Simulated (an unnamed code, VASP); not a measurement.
# Si2Ni (NiSi2 strained to the junction's net): VASP beside the unnamed code

Wanted: the spread between two codes on one cell, functional and k mesh. The cell is generated by rule, not measured, and may not be a known phase. Of the first pair: The structure shown is the start of the unnamed-code relaxation below; VASP solves that cell, so the two are compared at the walk's first step.

Main program and level: unnamed code; plane waves, with VASP 6.6.1 beside it; PBE.

## (1) Starting point

The structure is trigonal, space group R-3m (No. 166). Conventional cell: a = 3.868 Å, b = 3.868 Å, c = 9.356 Å, α = 90.00°, β = 90.00°, γ = 120.00°. Nearest to Si lie 4 Ni at 2.34 to 2.37 Å. Nearest to Ni lie 8 Si at 2.34 to 2.37 Å. Farther neighbours are not listed.

## (2) the unnamed code: relaxation, PBE

The unnamed code runs on its default PAW (the set named soft_2) files.

The two programs are compared at the cell with which this relaxation starts, whose forces are those of its first step.

Contents of input.yaml:

```yaml
crystal:
  lattice:
    - [3.868, 0.0, 0.0]
    - [-1.934, 3.3497862618, 0.0]
    - [0.0, 0.0, 9.3563225771]
  atoms:
    - { symbol: Si, position: [0.0, 0.0, 0.0] }
    - { symbol: Ni, position: [0.6666666667, 0.3333333333, 0.0833333333] }
    - { symbol: Si, position: [0.3333333333, 0.6666666667, 0.1666666667] }
    - { symbol: Si, position: [0.6666666667, 0.3333333333, 0.3333333333] }
    - { symbol: Ni, position: [0.3333333333, 0.6666666667, 0.4166666667] }
    - { symbol: Si, position: [0.0, 0.0, 0.5] }
    - { symbol: Si, position: [0.3333333333, 0.6666666667, 0.6666666667] }
    - { symbol: Ni, position: [0.0, 0.0, 0.75] }
    - { symbol: Si, position: [0.6666666667, 0.3333333333, 0.8333333333] }
kpoints:
  mp_grid: { grid: [12, 12, 3] }
scf:
  occupations: { method: fermi_dirac, width: 0.1 }
  max_iter: 150
hamiltonian:
  xc: pbe
relax:
  f_tol: 0.01
  max_steps: 40
  cell: { fix: [a, b, angles] }
```

On the command line:

```bash
dft run input.yaml --threads 8 --pin off --max-ram 24576MiB --backend cpu --events-out ev --progress --plain --runs-dir out
```

Numbers of over 12 decimals in the logs are rounded to 6 here.

Output:

```text
Engine: dft, aarch64-unknown-linux-gnu
Pseudopotentials: kind: paw
Pseudopotential: Si, paw, valence charge 4, recommended cutoff 420 eV (normal), Si.paw
Pseudopotential: Ni, paw, valence charge 18, recommended cutoff 420 eV (normal), Ni.paw
Functional definition: PBE
  parameter kappa = 0.804
  parameter beta = 0.066725
  exchange = pbe_x(kappa = kappa, mu = beta*pi^2/3)
  correlation = pbe_c(beta = beta)
Crystal: 9 atoms, lattice volume = 121.230 Å³
Basis set: ecut = 420 eV, 2359 PW (Γ), exchange–correlation on 54×54×128 points (8 copies of the dense FFT grid, shifted against one another)
Bands: 48, of which v1, the nominal top of the filled ones, is band 39 counted from 1 (38 counted from 0)
Symmetry: 36 space group operations
Space group: R-3m (ITA 166), of the structure as read, at distance tolerance 4.9e-5 Å
k-points: 50 of 432
Non-local potential: Si, projectors of the file, l = 0: 2, l = 1: 2, l = 2: 2
Non-local potential: Ni, projectors of the file, l = 0: 3, l = 1: 2, l = 2: 3, l = 3: 1
PAW form: soft (Blöchl's): semilocal exchange-correlation on the pseudo side does not see the compensation charge
PAW one-centre angular grid: Si, 110 points (default); XC on 64 Gauss nodes
PAW one-centre angular grid: Ni, 590 points (default); XC on 64 Gauss nodes
Initial density: superposition of atomic densities (neutral atoms: chi_scale 0, normalization atom), corrected by the library's trained network
Initial wavefunctions: pseudopotential atomic-orbital guess
Functional: x = pbe(κ = 0.804, μ = 0.219515), c = pbe(β = 0.066725)
SCF iter   1: F=—  HF=-21337.238194 eV  |F-HF|=—  |Δ(HF+E_count)|=         —  Δρ=1.01e-2  dr2=8.91e-2  ethr=1.77e-3  ⟨swp⟩=7.8  Hψ=10253  notcnv=0  defer=3
preconditioner: auto → Kerker (q_TF=auto, 2.535 Å⁻¹)  [metal: Δε(μ)=0.010 eV  Ē_g=7.271 eV  σ=0.100 eV  W_gap=0.02  n_scr=36 (ndim 8)  ℏωp=24.8 eV  f_vac=0.000  D(μ)=2.90/eV (n_scr^D=24)]
SCF iter   2: F=—  HF=-21337.230159 eV  |F-HF|=—  |Δ(HF+E_count)|=   8.04e-3  Δρ=4.17e-3  dr2=1.82e-2  ethr=1.14e-4  ⟨swp⟩=2.0  Hψ=2989  notcnv=0  defer=3
SCF iter   3: F=—  HF=-21337.228247 eV  |F-HF|=—  |Δ(HF+E_count)|=   1.91e-3  Δρ=5.40e-4  dr2=2.43e-4  ethr=2.34e-5  ⟨swp⟩=1.4  Hψ=2557  notcnv=0  defer=4
SCF iter   4: F=—  HF=-21337.228387 eV  |F-HF|=—  |Δ(HF+E_count)|=   1.40e-4  Δρ=1.89e-4  dr2=5.91e-5  ethr=3.11e-7  ⟨swp⟩=2.1  Hψ=4312  notcnv=0  defer=4
SCF iter   5: F=—  HF=-21337.228382 eV  |F-HF|=—  |Δ(HF+E_count)|=   4.72e-6  Δρ=2.18e-4  dr2=3.97e-5  ethr=7.58e-8  ⟨swp⟩=2.0  Hψ=3738  notcnv=0  defer=4
SCF iter   6: F=—  HF=-21337.228384 eV  |F-HF|=—  |Δ(HF+E_count)|=   1.95e-6  Δρ=4.97e-5  dr2=3.76e-6  ethr=5.09e-8  ⟨swp⟩=2.3  Hψ=3449  notcnv=0  defer=4
SCF iter   7: F=—  HF=-21337.228386 eV  |F-HF|=—  |Δ(HF+E_count)|=   1.92e-6  Δρ=1.17e-5  dr2=2.23e-7  ethr=4.82e-9  ⟨swp⟩=2.0  Hψ=3605  notcnv=0  defer=4
SCF iter   8: F=-21337.228386 eV  HF=-21337.228386 eV  |F-HF|=3.41e-9  |Δ(HF+E_count)|=   1.43e-7  Δρ=2.62e-6  dr2=1.23e-8  ethr=1.28e-10  ⟨swp⟩=4.1  Hψ=8435  notcnv=0
SCF 1 converged in 8 iterations: F = -21337.228386 eV  dr2 = 1.23e-8
  greatest PAW one-centre occupation: 1.000 electrons in one spin orbital (limit 2), on the Ni atom at site 7 (counted from 0), in its partial waves of l = 1
relax step   1: F+E_penalty+E_count = -21337.22838603 eV  Δ(F+E_penalty+E_count) = +0.000e0 eV  max|allowed force component| = 6.706e-2 eV/Å  Δτ_max = 0.0000 Å  P = -0.190 GPa  Ω = 121.230 Å³  fix = [a, b, alpha, beta, gamma]  reactions: a -1.567, b -1.567 GPa  (8 SCF iters, dr2 threshold 1.00e-7 eV, accepted)
[...]
relax step   3: F+E_penalty+E_count = -21337.23644019 eV  Δ(F+E_penalty+E_count) = -1.937e-3 eV  max|allowed force component| = 8.194e-3 eV/Å  Δτ_max = 0.0003 Å  P = -1.452 GPa  Ω = 122.304 Å³  energy of the carried Pulay correction = -2.834e-4 eV  fix = [a, b, alpha, beta, gamma]  reactions: a -2.205, b -2.205 GPa  (6 SCF iters, dr2 threshold 9.00e-7 eV, accepted)
[...]
relax step   4: F+E_penalty+E_count = -21337.23645561 eV  Δ(F+E_penalty+E_count) = -1.543e-5 eV  max|allowed force component| = 2.820e-3 eV/Å  Δτ_max = 0.0005 Å  P = -1.463 GPa  Ω = 122.312 Å³  energy of the carried Pulay correction = -2.855e-4 eV  fix = [a, b, alpha, beta, gamma]  reactions: a -2.195, b -2.195 GPa  (6 SCF iters, dr2 threshold 6.79e-9 eV, accepted)
[...]
relax step   5: F+E_penalty+E_count = -21337.23676253 eV  Δ(F+E_penalty+E_count) = -3.069e-4 eV  max|allowed force component| = 2.761e-3 eV/Å  Δτ_max = 0.0000 Å  P = -1.461 GPa  Ω = 122.312 Å³  fix = [a, b, alpha, beta, gamma]  reactions: a -2.195, b -2.195 GPa  stress off target by 6.85e-3 GPa on what of the cell is left free  SCF on the basis re-selected at this cell (its energy is not comparable with the rows above)  (6 SCF iters)
basis re-selected at this cell: Δ(F+E_penalty+E_count) = -3.069e-4 eV, ΔP = +0.001 GPa vs the last step (what re-selecting the basis moved, of the pressure what is left beyond the Pulay correction that the steps carried, after the strain that the cell walked since its last selection, with what the two solves' SCF thresholds leave and, on support functions, any second-order correction that the steps lacked; it is no m [...]
SCF converged after 6 iterations
Free energy (F): -21337.236763 eV
Harris-Foulkes:  -21337.236763 eV  (|F-HF|=3.64e-12)
Internal energy: -21337.144225 eV  (E = F + TS)
E sigma→0 (E₀):  -21337.190494 eV
Entropy (-TS):   -0.092538 eV (-10.282 meV/atom)
Fermi energy:    12.679644 eV
--- Per-component energies (eV) ---
  E_band       = -1063.826147
  E_kinetic    = 1105.675915
  E_local      = -14842.138676  (includes V_loc(G=0)·N_el)
  E_nonlocal   = 2039.091146
  E_hartree    = 6414.091695
  E_xc         = -595.538395
  E_vxc        = -622.409163  (∫ρ·V_xc dr)
  E_paw        = -7954.604378  (= ΣΔE_a)
  E_vpaw       = -1572.230775  (= ΣTr[D̂ρ^β])
  E_aug_tail   = 0.001460  (compensation charges beyond the density's cutoff)
  E_ewald      = -7503.722992
  E_smearing   = -0.092538  (= −TS)
  E_closure    = -0.000000  (closes the sum)
  Σ components = -21337.236763   (vs F -21337.236763, Δ=0.00e0)
--- Forces (eV/Å), atoms counted from 1 ---
  atom   1  Si    -0.00000000     0.00000000     0.00276059
  atom   2  Ni    -0.00000000    -0.00000000    -0.00000000
  atom   3  Si     0.00000000    -0.00000000    -0.00276059
  atom   4  Si    -0.00000000     0.00000000     0.00276059
  atom   5  Ni     0.00000000    -0.00000000     0.00000000
  atom   6  Si     0.00000000    -0.00000000    -0.00276059
  atom   7  Si    -0.00000000     0.00000000     0.00276059
  atom   8  Ni    -0.00000000     0.00000000     0.00000000
  atom   9  Si     0.00000000    -0.00000000    -0.00276059
  max |Σ_I F_I| component: 3.70e-17 eV/Å
--- Stress (GPa, compression-positive) ---
       -2.195253      -0.000000       0.000000
       -0.000000      -2.195253       0.000000
       -0.000000       0.000000       0.006852
  P = ⅓ Tr σ = -1.4612 GPa (-14.612 kbar)
--- Relaxed structure (4 steps of the walk, 4 accepted, 1 SCFs on fresh bases) ---
  F+E_penalty+E_count = -21337.23676253 eV   max|allowed force component| = 2.761e-3 eV/Å   (the final SCF, on the basis selected at the relaxed cell)
  cell:  # Å, volume = 122.3124 Å³
    - [3.868000, 0, 0]
    - [-1.934000, 3.349786, 0]
    - [0, 0, 9.439892]
  atoms:
    - { symbol: Si, position: [0, 0, -0.000118574] }
    - { symbol: Ni, position: [0.666667, 0.333333, 0.083333] }
    - { symbol: Si, position: [0.333333, 0.666667, 0.166785] }
    - { symbol: Si, position: [0.666667, 0.333333, 0.333215] }
    - { symbol: Ni, position: [0.333333, 0.666667, 0.416667] }
    - { symbol: Si, position: [0, 0, 0.500119] }
    - { symbol: Si, position: [0.333333, 0.666667, 0.666548] }
    - { symbol: Ni, position: [0, 0, 0.75] }
    - { symbol: Si, position: [0.666667, 0.333333, 0.833452] }
```

The job ended after 12 s (8 threads of Arm Neoverse V2, shared host; peak memory 0.73 GiB).

## (3) VASP: single point, PBE, start cell, pair 1

The same cell, functional, mesh and smearing now go to VASP, with its own data sets.

Lines of VASP's logs that name or quote its potential files are left out.

Contents of INCAR:

```
SYSTEM = Si2Ni
PREC = Accurate
ENCUT = 520
EDIFF = 1E-06
NELM = 120
ISMEAR = -1
SIGMA = 0.1
LREAL = .FALSE.
ALGO = Normal
GGA = PE
NBANDS = 36
LASPH = .TRUE.
LORBIT = 11
LWAVE = .FALSE.
LCHARG = .FALSE.
ISIF = 2
GGA_COMPAT = .FALSE.
KPAR = 2
```

Contents of POSCAR:

```
Si2Ni
1.0
    3.8680000000      0.0000000000      0.0000000000
   -1.9340000000      3.3497860000      0.0000000000
    0.0000000000      0.0000000000      9.3563230000
Si Ni
6 3
Direct
    1.0000000000      0.0000000000      0.0000000178
    0.3333333333      0.6666666667      0.1666666667
    0.6666666667      0.3333333333      0.3333333512
    1.0000000000      0.0000000000      0.5000000001
    0.3333333333      0.6666666667      0.6666666845
    0.6666666667      0.3333333333      0.8333333334
    0.6666666667      0.3333333333      0.0833333423
    0.3333333333      0.6666666667      0.4166666756
    1.0000000000      0.0000000000      0.7500000089
```

Contents of KPOINTS:

```
Automatic mesh
0
Gamma
12 12 3
0 0 0
```

Potentials, in the order of the species: Si and Ni (PBE family, release 64).

On the command line:

```bash
mpirun -np 2 vasp_std
```

Output:

```text
[banner, memory and clock lines left out]
running    2 mpi-ranks, on    1 nodes
 distrk:  each k-point on    1 cores,    2 groups
 distr:  one band on    1 cores,    1 groups

 POSCAR found type information on POSCAR SiNi
 POSCAR found :  2 types and       9 ions
 LDA part: xc-table for (Slater+PW92), standard interpolation
 POSCAR, INCAR and KPOINTS ok, starting setup
 FFT: planning ... GRIDC
 FFT: planning ... GRID_SOFT
 FFT: planning ... GRID
 WAVECAR not read
 entering main loop
       N       E                     dE             d eps       ncg     rms          rms(c)
DAV:   1     0.333380847605E+03    0.33338E+03   -0.22799E+04  3600   0.156E+03
DAV:   2    -0.276229862912E+02   -0.36100E+03   -0.34734E+03  3600   0.345E+02
DAV:   3    -0.569173030384E+02   -0.29294E+02   -0.28071E+02  4236   0.110E+02
DAV:   4    -0.581249319986E+02   -0.12076E+01   -0.11945E+01  4464   0.206E+01
DAV:   5    -0.581635016455E+02   -0.38570E-01   -0.38519E-01  4604   0.375E+00    0.280E+01
DAV:   6    -0.721865069373E+02   -0.14023E+02   -0.17707E+02  4576   0.198E+02    0.442E+01
DAV:   7    -0.532366338474E+02    0.18950E+02   -0.44197E+01  4324   0.114E+02    0.110E+01
DAV:   8    -0.523619788928E+02    0.87465E+00   -0.15387E+01  5432   0.493E+01    0.655E+00
DAV:   9    -0.521254742960E+02    0.23650E+00   -0.22157E+00  5112   0.181E+01    0.164E+00
DAV:  10    -0.521274764343E+02   -0.20021E-02   -0.47576E-02  4716   0.216E+00    0.960E-01
DAV:  11    -0.521247729207E+02    0.27035E-02   -0.99098E-03  4080   0.453E-01    0.464E-01
DAV:  12    -0.521244281484E+02    0.34477E-03   -0.31943E-03  4708   0.807E-01    0.186E-01
DAV:  13    -0.521243631212E+02    0.65027E-04   -0.57682E-04  4560   0.385E-01    0.291E-02
DAV:  14    -0.521243664609E+02   -0.33398E-05   -0.63368E-05  4824   0.849E-02    0.261E-02
DAV:  15    -0.521243670780E+02   -0.61706E-06   -0.44005E-06  3980   0.124E-02
   1 F= -.52124367E+02 E0= -.52077060E+02  d E =-.946141E-01
```

[end of part 1 of 2]

[Lines on the potential files, build, host, timing and source positions are cut from VASP's logs without a mark.]

[Logs are printed without paths, hosts, clocks, repeated set-up lines and the standing remarks that a program may print on its own settings, such as how far it seeks lower states.]

[Hosts, paths, dates, database ids (printed as entryN), source tags and the programs' standing remarks are cut or masked in the printed files.]

[VASP runs that did not converge can be left out without a line of their own.]
